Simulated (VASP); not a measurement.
# AcBr3 (Pm-3m) in VASP: notebook

Runs on AcBr3. Level: PBE. Tasks: single point.

Everything below comes from runs of VASP 6.6.1. Logs are shortened: lines on timing, memory, paths and dates and some standing lists are left out, and cuts for length are marked.

## Step 1: Starting point

Symmetry: Pm-3m, No. 221, cubic system. The conventional cell has a = 6.305 Å, b = 6.305 Å, c = 6.305 Å, α = 90.00°, β = 90.00°, γ = 90.00°. Around Ac (site symmetry m-3m) lie 6 Br at 3.15 Å. Br (site symmetry 4/mmm) is surrounded by 2 Ac at 3.15 Å.

The cell comes from a database or a generator and needn't be the stable form of this composition.

## Step 2: Single point, PBE

Input file INCAR:

```
PREC = Accurate ; ENCUT = 520
EDIFF = 1E-6 ; ISMEAR = 0
SIGMA = 0.05 ; LREAL = F
LASPH = T ; NELM = 100
ALGO = Normal ; ISIF = 2
LWAVE = F ; LCHARG = F
GGA = PE ; NBANDS = 24
```

Input file KPOINTS:

```
Automatic mesh
0
Gamma
  6 6 6
```

Input file POSCAR:

```
AcBr3
1.0
    6.3051429041      0.0000000000      0.0000000000
    0.0000000000      6.3051429041      0.0000000000
    0.0000000000      0.0000000000      6.3051429041
Ac Br
1 3
Direct
    0.0000000000      0.0000000000      0.0000000000
    0.5000000000      0.0000000000      0.0000000000
    0.0000000000      0.0000000000      0.5000000000
    0.0000000000      0.5000000000      0.0000000000
```

Potentials or basis: VASP PAW PBE potentials, release 64 (Ac, Br).

Command:

```bash
$ cat potpaw_PBE.64/Ac/POTCAR potpaw_PBE.64/Br/POTCAR > POTCAR
$ mpirun -np 1 vasp_std > vasp.out
```

OUTCAR:

```text
PREC = Accurate
   ENCUT = 520
   EDIFF = 1E-6
   ISMEAR = 0
   LREAL = F
   LASPH = T
   NELM = 100
   ISIF = 2
   GGA = PE

 ion  position               nearest neighbor table
   1  0.000  0.000  0.000-   2 3.15   3 3.15   4 3.15   3 3.15   4 3.15   2 3.15
   2  0.500  0.000  0.000-   1 3.15   1 3.15
   3  0.000  0.000  0.500-   1 3.15   1 3.15
   4  0.000  0.500  0.000-   1 3.15   1 3.15

  LATTYP: Found a simple cubic cell.
 ALAT       =     6.3051429041

  Lattice vectors:

 A1 = (   6.3051429041,   0.0000000000,   0.0000000000)
 A2 = (   0.0000000000,   6.3051429041,   0.0000000000)
 A3 = (   0.0000000000,   0.0000000000,   6.3051429041)

Analysis of symmetry for initial positions (statically):
=====================================================================
 Subroutine PRICEL returns:
 Original cell was already a primitive cell.

 Routine SETGRP: Setting up the symmetry group for a
 simple cubic supercell.

 Subroutine GETGRP returns: Found 48 space group operations
 (whereof 48 operations were pure point group operations)
 out of a pool of 48 trial point group operations.

The static configuration has the point symmetry O_h .

Analysis of symmetry for dynamics (positions and initial velocities):
=====================================================================
 Subroutine PRICEL returns:
 Original cell was already a primitive cell.

 Routine SETGRP: Setting up the symmetry group for a
 simple cubic supercell.

 Subroutine GETGRP returns: Found 48 space group operations
 (whereof 48 operations were pure point group operations)
 out of a pool of 48 trial point group operations.

The dynamic configuration has the point symmetry O_h .

 Subroutine INISYM returns: Found 48 space group operations
 (whereof 48 operations are pure point group operations),
 and found     1 'primitive' translations

----------------------------------------------------------------------------------------

                                     Primitive cell

  volume of cell :     250.6599

  direct lattice vectors                    reciprocal lattice vectors
     6.305142904  0.000000000  0.000000000     0.158600688  0.000000000  0.000000000
     0.000000000  6.305142904  0.000000000     0.000000000  0.158600688  0.000000000
     0.000000000  0.000000000  6.305142904     0.000000000  0.000000000  0.158600688

  length of vectors
     6.305142904  6.305142904  6.305142904     0.158600688  0.158600688  0.158600688

  position of ions in fractional coordinates (direct lattice)
     0.000000000  0.000000000  0.000000000
     0.500000000  0.000000000  0.000000000
     0.000000000  0.000000000  0.500000000
     0.000000000  0.500000000  0.000000000

  ion indices of the primitive-cell ions
   primitive index   ion index
                 1           1
                 2           2
                 3           3
                 4           4

----------------------------------------------------------------------------------------

 KPOINTS: Automatic mesh

Automatic generation of k-mesh.
 Grid dimensions read from file:
 generate k-points for:    6    6    6

 Generating k-lattice:

  Cartesian coordinates                     Fractional coordinates (reciprocal lattice)
     0.026433448  0.000000000  0.000000000     0.166666667  0.000000000  0.000000000
     0.000000000  0.026433448  0.000000000     0.000000000  0.166666667  0.000000000
     0.000000000  0.000000000  0.026433448     0.000000000  0.000000000  0.166666667

  Length of vectors
     0.026433448  0.026433448  0.026433448

  Shift w.r.t. Gamma in fractional coordinates (k-lattice)
     0.000000000  0.000000000  0.000000000

 Subroutine IBZKPT returns following result:
 ===========================================

 Found     20 irreducible k-points:

 Following reciprocal coordinates:
            Coordinates               Weight
  0.000000  0.000000  0.000000      1.000000
  0.166667  0.000000  0.000000      6.000000
  0.333333  0.000000  0.000000      6.000000
  0.500000  0.000000  0.000000      3.000000
  0.166667  0.166667  0.000000     12.000000
  0.333333  0.166667  0.000000     24.000000
[... 12 lines left out ...]
  0.500000  0.500000  0.333333      6.000000
  0.500000  0.500000  0.500000      1.000000
   k-points           NKPTS =     20   k-points in BZ     NKDIM =     20   number of bands    NBANDS=     24
   number of dos      NEDOS =    301   number of ions     NIONS =      4
   total plane-waves  NPLWV = 110592
   dimension x,y,z NGX =    48 NGY =   48 NGZ =   48
   dimension x,y,z NGXF=    96 NGYF=   96 NGZF=   96
   ions per type =               1   3
   NGX,Y,Z   is equivalent  to a cutoff of  12.66, 12.66, 12.66 a.u.
   NGXF,Y,Z  is equivalent  to a cutoff of  25.31, 25.31, 25.31 a.u.
 SYSTEM =  unknown system
   PREC   = accura    normal or accurate (medium, high low for compatibility)
   ISTART =      0    job   : 0-new  1-cont  2-samecut
   ICHARG =      2    charge: 1-file 2-atom 10-const
   ISPIN  =      1    spin polarized calculation?
   LNONCOLLINEAR =      F non collinear calculations
   LSORBIT =      F    spin-orbit coupling
   LASPH  =      T    aspherical Exc in radial PAW
   ENCUT  =  520.0 eV  38.22 Ry    6.18 a.u.  11.72 11.72 11.72*2*pi/ulx,y,z
   NELM   =    100;   NELMIN=  2; NELMDL= -5     # of ELM steps
   EDIFF  = 0.1E-05   stopping-criterion for ELM
   LREAL  =      F    real-space projection
   EDIFFG = 0.1E-04   stopping-criterion for IOM
   NSW    =      0    number of steps for IOM
   IBRION =     -1    ionic relax: 0-MD 1-quasi-New 2-CG
   NFREE  =      0    steps in history (QN), initial steepest desc. (CG)
   ISIF   =      2    stress and relaxation
   ISYM   =      2    0-nonsym 1-usesym 2-fastsym
   POTIM  = 0.5000    time-step for ionic-motion
   TEBEG  =    0.0;   TEEND  =   0.0 temperature during run
   PSTRESS=    0.0 pullay stress
   NELECT =      32.0000    total number of electrons
   NUPDOWN=      -1.0000    fix difference up-down
   EMIN   =  10.00;   EMAX   =-10.00  energy-range for DOS
   EFERMI =   0.00;   METHOD = LEGACY
   ISMEAR =     0;   SIGMA  =   0.05  broadening in eV -4-tet -1-fermi 0-gaus
   EFERMI_NEDOS =   21; number of points for ismear=-14 and -15
   IALGO  =     38    algorithm
   IMIX   =      4    mixing-type and parameters
     AMIX     =   0.40;   BMIX     =  1.00
     AMIX_MAG =   1.60;   BMIX_MAG =  1.00
  volume/ion in A,a.u.               =      62.66       422.88
  Fermi-wavevector in a.u.,A,eV,Ry     =   0.824321  1.557742  9.245236  0.679506
  Thomas-Fermi vector in A             =   1.935986
   LORBIT       =      0    0 simple, 1 ext, 2 COOP (PROOUT), +10 PAW based schemes
   GGA     = PE    functional components
   LHFCALC =     F    Hartree Fock is set to
   AEXX    =    0.0000 exact exchange contribution
   IVDW    =     0    specifies the selected vdW correction
   LEPSILON=     F    determine dielectric tensor
   LRPA    =     F    only Hartree local field effects (RPA)
 non-spin polarized calculation
 Gauss-broadening in eV      SIGMA  =   0.05
  energy-cutoff  :      520.00
  volume of cell :      250.66
 maximum number of plane-waves:      6816
 NGX is ok and might be reduce to    48
   NGX = 23   NGY = 23   NGZ = 23

 number of electron      32.0000002 magnetization

 Free energy of the ion-electron system (eV)
  ---------------------------------------------------
  ext. energy  EPLUGINS =         0.00000000
  ---------------------------------------------------
  free energy    TOTEN  =       -16.72134922 eV

  energy without entropy =      -16.72134922  energy(sigma->0) =      -16.72134922

 E-fermi :  -2.3643     XC(G=0):  -5.7632

 val. band max:       -2.6963925322   @ k =   0.5000   0.5000   0.5000
 cond. band min:       1.2920947435   @ k =   0.0000   0.0000   0.0000
 fundamental gap:      3.9884872757
 Fermi energy:        -2.3643380879

 k-point     1 :       0.0000    0.0000    0.0000
  band No.  band energies     occupation
      1     -36.9190      2.00000
      2     -16.5905      2.00000
      3     -16.5905      2.00000
      4     -16.5905      2.00000
      5     -15.3907      2.00000
      6     -15.3024      2.00000
[... 16 lines left out ...]
     23       3.8227      0.00000
     24       3.9680      0.00000

 k-point     2 :       0.1667    0.0000    0.0000
  band No.  band energies     occupation
      1     -36.9189      2.00000
      2     -16.6960      2.00000
      3     -16.5902      2.00000
      4     -16.5902      2.00000
      5     -15.3677      2.00000
      6     -15.3023      2.00000
[... 16 lines left out ...]
     23       3.8120      0.00000
     24       3.9047      0.00000

 k-point     3 :       0.3333    0.0000    0.0000
  band No.  band energies     occupation
      1     -36.9189      2.00000
      2     -16.8605      2.00000
      3     -16.5897      2.00000
      4     -16.5897      2.00000
      5     -15.3620      2.00000
      6     -15.3020      2.00000
[... 16 lines left out ...]
     23       3.7707      0.00000
     24       3.8001      0.00000

 k-point     4 :       0.5000    0.0000    0.0000
  band No.  band energies     occupation
      1     -36.9189      2.00000
      2     -16.9288      2.00000
      3     -16.5894      2.00000
      4     -16.5894      2.00000
      5     -15.3610      2.00000
      6     -15.3019      2.00000
[... 16 lines left out ...]
     23       3.5806      0.00000
     24       3.8104      0.00000

 k-point     5 :       0.1667    0.1667    0.0000
  band No.  band energies     occupation
      1     -36.9189      2.00000
      2     -16.6969      2.00000
      3     -16.6945      2.00000
      4     -16.5900      2.00000
      5     -15.3404      2.00000
      6     -15.1882      2.00000
[... 16 lines left out ...]
     23       3.7956      0.00000
     24       3.8724      0.00000

 k-point     6 :       0.3333    0.1667    0.0000
  band No.  band energies     occupation
      1     -36.9189      2.00000
      2     -16.8603      2.00000
      3     -16.6952      2.00000
      4     -16.5894      2.00000
      5     -15.3360      2.00000
      6     -15.1717      2.00000
[... 16 lines left out ...]
     23       3.7730      0.00000
     24       3.7752      0.00000
[... 271 lines left out ...]
 k-point    17 :       0.3333    0.3333    0.3333
  band No.  band energies     occupation
      1     -36.9187      2.00000
      2     -16.8605      2.00000
      3     -16.8582      2.00000
      4     -16.8582      2.00000
      5     -14.9195      2.00000
      6     -14.8979      2.00000
[... 16 lines left out ...]
     23       3.6677      0.00000
     24       3.7034      0.00000

 k-point    18 :       0.5000    0.3333    0.3333
  band No.  band energies     occupation
      1     -36.9187      2.00000
      2     -16.9273      2.00000
      3     -16.8595      2.00000
      4     -16.8579      2.00000
      5     -14.9122      2.00000
      6     -14.8978      2.00000
[... 16 lines left out ...]
     23       3.6232      0.00000
     24       3.6559      0.00000

 k-point    19 :       0.5000    0.5000    0.3333
  band No.  band energies     occupation
      1     -36.9186      2.00000
      2     -16.9270      2.00000
      3     -16.9270      2.00000
      4     -16.8584      2.00000
      5     -14.9049      2.00000
      6     -14.7818      2.00000
[... 16 lines left out ...]
     23       3.5008      0.00000
     24       3.5315      0.00000

 k-point    20 :       0.5000    0.5000    0.5000
  band No.  band energies     occupation
      1     -36.9186      2.00000
      2     -16.9267      2.00000
      3     -16.9267      2.00000
      4     -16.9267      2.00000
      5     -14.7817      2.00000
      6     -14.7817      2.00000
[... 16 lines left out ...]
     23       3.4376      0.00000
     24       3.5186      0.00000

------------------------ aborting loop because EDIFF is reached ----------------------------------------

  FORCE on cell =-STRESS in cart. coord.  units (eV):
  Direction    XX          YY          ZZ          XY          YZ          ZX
  --------------------------------------------------------------------------------------
  -------------------------------------------------------------------------------------
  Total       -3.1530671     -3.1530671     -3.1530671      0.0000000      0.0000000     -0.0000000
  in kB      -20.1538952    -20.1538952    -20.1538952      0.0000000      0.0000000     -0.0000000
  external PRESSURE =     -20.1538952 kB  Pullay stress =       0.0000000 kB

 VOLUME and BASIS-vectors are now :
 -----------------------------------------------------------------------------
  energy-cutoff  :      520.00
  volume of cell :      250.66
      direct lattice vectors                 reciprocal lattice vectors
     6.305142904  0.000000000  0.000000000     0.158600688  0.000000000  0.000000000
     0.000000000  6.305142904  0.000000000     0.000000000  0.158600688  0.000000000
     0.000000000  0.000000000  6.305142904     0.000000000  0.000000000  0.158600688

 POSITION                                       TOTAL-FORCE (eV/Angst)
 -----------------------------------------------------------------------------------
      0.00000      0.00000      0.00000         0.000000      0.000000      0.000000
      3.15257      0.00000      0.00000         0.000000      0.000000      0.000000
      0.00000      0.00000      3.15257         0.000000      0.000000      0.000000
      0.00000      3.15257      0.00000         0.000000      0.000000      0.000000
 -----------------------------------------------------------------------------------
    total drift:                                0.000000      0.000000      0.000000

  FREE ENERGIE OF THE ION-ELECTRON SYSTEM (eV)
  ---------------------------------------------------
  free  energy   TOTEN  =       -16.7213492152 eV

  energy  without entropy=      -16.7213492152  energy(sigma->0) =      -16.72134922
```

It took 2 min on 1 thread of Intel Xeon 6975P-C, shared host; peak memory 0.4 GiB.

Results:

| Property | Result |
| --- | --- |
| Free energy | -16.7213 eV |
| Pressure | -2.0 GPa |
| Band gap on the k mesh | 3.99 eV, indirect (least direct gap 4.34 eV) |

Levels at points of the mesh, in eV from the valence-band top:
| k point | band 12 | band 13 | band 14 | band 15 | band 16 | band 17 | band 18 | band 19 | band 20 | band 21 |
| --- | --- | --- | --- | --- | --- | --- | --- | --- | --- | --- |
| (0.00, 0.00, 0.00) | -0.42 | -0.42 | -0.35 | -0.35 | -0.35 | 3.99 | 3.99 | 3.99 | 4.30 | 5.04 |
| (0.50, 0.00, 0.00) | -0.58 | -0.57 | -0.39 | -0.39 | -0.39 | 4.02 | 4.73 | 4.90 | 4.90 | 5.06 |
| (0.50, 0.50, 0.00) | -0.57 | -0.57 | -0.47 | -0.47 | 0.00 | 4.93 | 4.93 | 4.98 | 5.71 | 6.12 |
| (0.50, 0.50, 0.50) | -1.07 | -1.07 | 0.00 | 0.00 | 0.00 | 5.75 | 5.75 | 5.75 | 6.08 | 6.08 |

Caveat: spin-orbit coupling is left out, which moves the levels of the heavy elements. A k mesh can miss the band edges.

(Part 1 of 2 ends here.)
